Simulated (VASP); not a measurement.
All values below come from PBE GGA, VASP's PBE PAW potentials (set 64) (plane waves; VASP 6.6.1).

VASP input:

### POSCAR
```
Nb
1
   -1.6526994059     1.7022803881     1.7022803881
    1.6526994059    -1.7022803881     1.7022803881
    1.6526994059     1.7022803881    -1.7022803881
Nb
1
Direct
  0.0000000000   0.0000000000   0.0000000000
```

### INCAR
```
SYSTEM  =  Nb
PREC  =  Accurate; ENCUT  =  480; LREAL  =  .False.
LASPH  =  .True.
EDIFF  =  1E-7; NELM  =  100; ALGO  =  Normal
LMAXMIX  =  4
ISMEAR  =  1; SIGMA  =  0.1
GGA  =  PE
ISIF  =  2
LWAVE  =  .False.; LCHARG  =  .False.
```

File KPOINTS:
```
Automatic mesh
0
Gamma
14 14 14
0 0 0
```

POTCAR, in this order: Nb_sv (PBE.64 set). Program: vasp_std.

The resulting files:

OUTCAR:
```
 ion  position               nearest neighbor table
   1  0.000  0.000  0.000-
  LATTYP: Found a body centered tetragonal cell.
 ALAT       =     3.4045607762
 C/A-ratio  =     0.9708737864
 Subroutine PRICEL returns:
 Original cell was already a primitive cell.
 Subroutine GETGRP returns: Found 16 space group operations
The static configuration has the point symmetry D_4h.
The dynamic configuration has the point symmetry D_4h.
 Subroutine INISYM returns: Found 16 space group operations
 Subroutine IBZKPT returns following result:
 Found    244 irreducible k-points:

 Following reciprocal coordinates:
            Coordinates               Weight
  0.000000  0.000000  0.000000      1.000000
  0.071429  0.000000  0.000000      4.000000
  0.142857  0.000000  0.000000      4.000000
  0.214286  0.000000  0.000000      4.000000
  0.285714  0.000000  0.000000      4.000000
  0.357143  0.000000  0.000000      4.000000
  0.428571  0.000000  0.000000      4.000000
  0.500000  0.000000  0.000000      2.000000
  0.000000  0.071429  0.000000      8.000000
  0.071429  0.071429  0.000000     16.000000
  0.142857  0.071429  0.000000     16.000000
  0.214286  0.071429  0.000000     16.000000
  0.285714  0.071429  0.000000     16.000000
  0.357143  0.071429  0.000000     16.000000
  0.428571  0.071429  0.000000     16.000000
 -0.000000  0.142857  0.000000      8.000000
  0.071429  0.142857  0.000000     16.000000
  0.142857  0.142857  0.000000     16.000000
  0.214286  0.142857  0.000000     16.000000
  0.285714  0.142857  0.000000     16.000000
  0.357143  0.142857  0.000000     16.000000
  0.428571  0.142857  0.000000      8.000000
 -0.071429  0.142857  0.000000      8.000000
  0.000000  0.214286  0.000000      8.000000
  0.071429  0.214286  0.000000     16.000000
  0.142857  0.214286  0.000000     16.000000
  0.214286  0.214286  0.000000     16.000000
  0.285714  0.214286  0.000000     16.000000
  0.357143  0.214286 -0.000000     16.000000
 -0.142857  0.214286 -0.000000     16.000000
 -0.000000  0.285714  0.000000      8.000000
  0.071429  0.285714  0.000000     16.000000
  0.142857  0.285714  0.000000     16.000000
  0.214286  0.285714  0.000000     16.000000
  0.285714  0.285714  0.000000     16.000000
  0.357143  0.285714  0.000000      8.000000
 -0.214286  0.285714  0.000000     16.000000
 -0.142857  0.285714  0.000000      8.000000
 -0.000000  0.357143  0.000000      8.000000
  0.071429  0.357143  0.000000     16.000000
   k-points           NKPTS =    244   k-points in BZ     NKDIM =    244   number of bands    NBANDS=     10
   number of dos      NEDOS =    301   number of ions     NIONS =      1
   total plane-waves  NPLWV =  13824
   dimension x,y,z NGX =    24 NGY =   24 NGZ =   24
   dimension x,y,z NGXF=    48 NGYF=   48 NGZF=   48
   ions per type =               1
   PREC   = accura    normal or accurate (medium, high low for compatibility)
   ISTART =      0    job   : 0-new  1-cont  2-samecut
   ICHARG =      2    charge: 1-file 2-atom 10-const
   ISPIN  =      1    spin polarized calculation?
   LNONCOLLINEAR =      F non collinear calculations
   LSORBIT =      F    spin-orbit coupling
   INIWAV =      1    electr: 0-lowe 1-rand  2-diag
   ENCUT  =  480.0 eV  35.28 Ry    5.94 a.u.   5.22  5.22  5.22*2*pi/ulx,y,z
   NELM   =    100;   NELMIN=  2; NELMDL= -5     # of ELM steps
   EDIFF  = 0.1E-06   stopping-criterion for ELM
   LREAL  =      F    real-space projection
   NLSPLINE    = F    spline interpolate recip. space projectors
   LMAXMIX     =    4 max onsite mixed and CHGCAR
...
```

OSZICAR:
```
       N       E                     dE             d eps       ncg     rms          rms(c)
DAV:   1     0.108806994575E+03    0.10881E+03   -0.72121E+03  4920   0.121E+03
DAV:   2    -0.557438382781E+01   -0.11438E+03   -0.11169E+03  5266   0.425E+02
DAV:   3    -0.103890844045E+02   -0.48147E+01   -0.45928E+01  7286   0.721E+01
DAV:   4    -0.106578008362E+02   -0.26872E+00   -0.26636E+00  6806   0.156E+01
DAV:   5    -0.106685986955E+02   -0.10798E-01   -0.10787E-01  7496   0.252E+00    0.660E+00
DAV:   6    -0.102272795938E+02    0.44132E+00   -0.87840E-01  7540   0.121E+01    0.226E+00
DAV:   7    -0.101762285591E+02    0.51051E-01   -0.25018E-01  7628   0.634E+00    0.966E-01
DAV:   8    -0.101806302830E+02   -0.44017E-02   -0.12011E-02  5510   0.165E+00    0.695E-02
DAV:   9    -0.101806466095E+02   -0.16326E-04   -0.11385E-03  8566   0.400E-01    0.322E-02
DAV:  10    -0.101806614270E+02   -0.14818E-04   -0.28982E-05  5662   0.849E-02    0.125E-02
DAV:  11    -0.101806560514E+02    0.53757E-05   -0.51366E-06  6912   0.383E-02    0.321E-03
DAV:  12    -0.101806561264E+02   -0.75006E-07   -0.11315E-07  4016   0.471E-03
   1 F= -.10180656E+02 E0= -.10180511E+02  d E =-.435757E-03
```

**OUTCAR**
```
------------------------ aborting loop because EDIFF is reached ----------------------------------------
  FORCE on cell =-STRESS in cart. coord.  units (eV):
  Direction    XX          YY          ZZ          XY          YZ          ZX
  --------------------------------------------------------------------------------------
  Total       -0.7689073     -1.1246089     -1.1246089      0.0000000      0.0000000      0.0000000
  in kB      -64.3085176    -94.0580632    -94.0580632      0.0000000      0.0000000      0.0000000
  external PRESSURE =     -84.1415480 kB  Pullay stress =       0.0000000 kB
  volume of cell :       19.16
      direct lattice vectors                 reciprocal lattice vectors
    -1.652699406  1.702280388  1.702280388     0.000000000  0.293723645  0.293723645
     1.652699406 -1.702280388  1.702280388     0.302535354  0.000000000  0.293723645
     1.652699406  1.702280388 -1.702280388     0.302535354  0.293723645  0.000000000
 POSITION                                       TOTAL-FORCE (eV/Angst)
 -----------------------------------------------------------------------------------
      0.00000      0.00000      0.00000         0.000000      0.000000     -0.000000
 -----------------------------------------------------------------------------------
    total drift:                               -0.000000     -0.000000      0.000000
  FREE ENERGIE OF THE ION-ELECTRON SYSTEM (eV)
  ---------------------------------------------------
  free  energy   TOTEN  =       -10.1806561264 eV

  energy  without entropy=      -10.1802203692  energy(sigma->0) =      -10.18051087
```
(Selected blocks of OUTCAR.)

File OUTCAR:
```
 val. band max:       10.3385505319   @ k =   0.1429  -0.1429   0.0714

 cond. band min:      10.3441639125   @ k =  -0.0000   0.2857   0.0000


 Fermi energy:        10.3412742948

 k-point     1 :       0.0000    0.0000    0.0000
  band No.  band energies     occupation
      1     -44.1270      2.00000
      2     -19.5437      2.00000
      3     -19.5429      2.00000
      4     -19.5429      2.00000
      5       4.5204      2.00000
      6      10.5147     -0.03415
      7      10.8239     -0.00000
      8      10.8239     -0.00000
      9      13.2056      0.00000
     10      13.6245      0.00000

 k-point     2 :       0.0714    0.0000    0.0000
  band No.  band energies     occupation
      1     -44.1179      2.00000
      2     -19.6020      2.00000
      3     -19.5609      2.00000
      4     -19.5425      2.00000
      5       4.7126      2.00000
      6      10.4984     -0.04880
      7      10.7155     -0.00000
      8      11.0061     -0.00000
      9      13.0366      0.00000
     10      13.6129      0.00000

 k-point     3 :       0.1429    0.0000    0.0000
  band No.  band energies     occupation
      1     -44.0923      2.00000
      2     -19.7654      2.00000
      3     -19.6089      2.00000
      4     -19.5413      2.00000
      5       5.2487      2.00000
      6      10.4035      0.14039
      7      10.4275     -0.00876
      8      11.5404     -0.00000
      9      12.7364      0.00000
     10      13.5936      0.00000

 k-point     4 :       0.2143    0.0000    0.0000
  band No.  band energies     occupation
      1     -44.0551      2.00000
      2     -19.9958      2.00000
      3     -19.6775      2.00000
      4     -19.5396      2.00000
      5       5.9922      2.00000
      6      10.0477      2.00027
      7      10.2210      2.07076
      8      12.3908      0.00000
      9      12.6427      0.00000
     10      13.6024      0.00000

 k-point     5 :       0.2857    0.0000    0.0000
...
```

The compound is Nb in the bcc structure. This cell was strained or had an atom moved on purpose.
